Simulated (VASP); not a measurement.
OSZICAR of a VASP run on ZrN (rock salt):

File OSZICAR:
```
       N       E                     dE             d eps       ncg     rms          rms(c)
DAV:   1     0.121951803564E+03    0.12195E+03   -0.92825E+03  6776   0.139E+03
DAV:   2    -0.164430941578E+02   -0.13839E+03   -0.13206E+03  7872   0.368E+02
DAV:   3    -0.234592838318E+02   -0.70162E+01   -0.69127E+01  9968   0.768E+01
DAV:   4    -0.237526255552E+02   -0.29334E+00   -0.29311E+00  8988   0.145E+01
DAV:   5    -0.237571184214E+02   -0.44929E-02   -0.44923E-02  9508   0.174E+00    0.201E+01
DAV:   6    -0.203884783200E+02    0.33686E+01   -0.18561E+01  8224   0.334E+01    0.833E+00
DAV:   7    -0.202824813204E+02    0.10600E+00   -0.12593E+00  8856   0.898E+00    0.569E+00
DAV:   8    -0.202632350421E+02    0.19246E-01   -0.24229E-01  7980   0.447E+00    0.105E+00
DAV:   9    -0.202563642998E+02    0.68707E-02   -0.62584E-02  9000   0.165E+00    0.455E-01
DAV:  10    -0.202559576852E+02    0.40661E-03   -0.47862E-03  7832   0.761E-01    0.204E-01
DAV:  11    -0.202559383160E+02    0.19369E-04   -0.35842E-04  7884   0.214E-01    0.309E-02
DAV:  12    -0.202559351140E+02    0.32021E-05   -0.85834E-06  9452   0.296E-02    0.776E-03
DAV:  13    -0.202559351479E+02   -0.33963E-07   -0.65195E-07  4772   0.797E-03
   1 F= -.20255935E+02 E0= -.20255908E+02  d E =-.202559E+02
       N       E                     dE             d eps       ncg     rms          rms(c)
DAV:   1    -0.202927903038E+02   -0.36855E-01   -0.19995E+01  6768   0.531E+01    0.596E-01
DAV:   2    -0.203229951043E+02   -0.30205E-01   -0.34333E-01  8544   0.677E+00    0.356E-01
DAV:   3    -0.203216707754E+02    0.13243E-02   -0.61101E-03  9456   0.715E-01    0.183E-01
DAV:   4    -0.203215286876E+02    0.14209E-03   -0.13241E-03  8796   0.313E-01    0.621E-02
DAV:   5    -0.203215466009E+02   -0.17913E-04   -0.10093E-04  7736   0.875E-02    0.367E-02
DAV:   6    -0.203215494820E+02   -0.28811E-05   -0.94345E-06  9868   0.362E-02    0.411E-03
DAV:   7    -0.203215495042E+02   -0.22196E-07   -0.73277E-07  4788   0.789E-03
   2 F= -.20321550E+02 E0= -.20321319E+02  d E =-.656144E-01
       N       E                     dE             d eps       ncg     rms          rms(c)
DAV:   1    -0.203227751336E+02   -0.12257E-02   -0.11990E+00  6792   0.130E+01    0.123E-01
DAV:   2    -0.203243734738E+02   -0.15983E-02   -0.18233E-02  8452   0.159E+00    0.653E-02
DAV:   3    -0.203242926694E+02    0.80804E-04   -0.37750E-04  9932   0.171E-01    0.262E-02
DAV:   4    -0.203242885984E+02    0.40710E-05   -0.73390E-05  8716   0.702E-02    0.100E-02
DAV:   5    -0.203242894203E+02   -0.82198E-06   -0.48814E-06  7692   0.193E-02
   3 F= -.20324289E+02 E0= -.20323987E+02  d E =-.683543E-01
       N       E                     dE             d eps       ncg     rms          rms(c)
DAV:   1    -0.203242772492E+02    0.11349E-04   -0.12377E-02  6812   0.132E+00    0.128E-02
DAV:   2    -0.203242938901E+02   -0.16641E-04   -0.18768E-04  8484   0.161E-01    0.633E-03
DAV:   3    -0.203242930953E+02    0.79475E-06   -0.37478E-06  8932   0.170E-02
   4 F= -.20324293E+02 E0= -.20323991E+02  d E =-.683579E-01
```

**Question.** Which electronic solver shows in the log?

**Answer.** It is blocked Davidson (ALGO = Normal, or the opening steps of other solvers). The INCAR had ALGO = Normal.

**Question.** Can the final energy be trusted as converged?

**Answer.** The calculation finished and met its thresholds. It stopped with EDIFF = 1E-6, NELM = 100, NSW = 40 and EDIFFG = -0.01 after 4 ionic steps (PBE GGA, plane waves, VASP's PBE PAW potentials (set 64)).

The compound is ZrN in the rock salt structure. In the starting cell atoms are displaced from their ideal sites. This run relaxes the ions in a fixed cell. Symmetry was kept, so distortions that lower it aren't found. The electron count is odd and the run is not spin-polarised, which forces a metal.
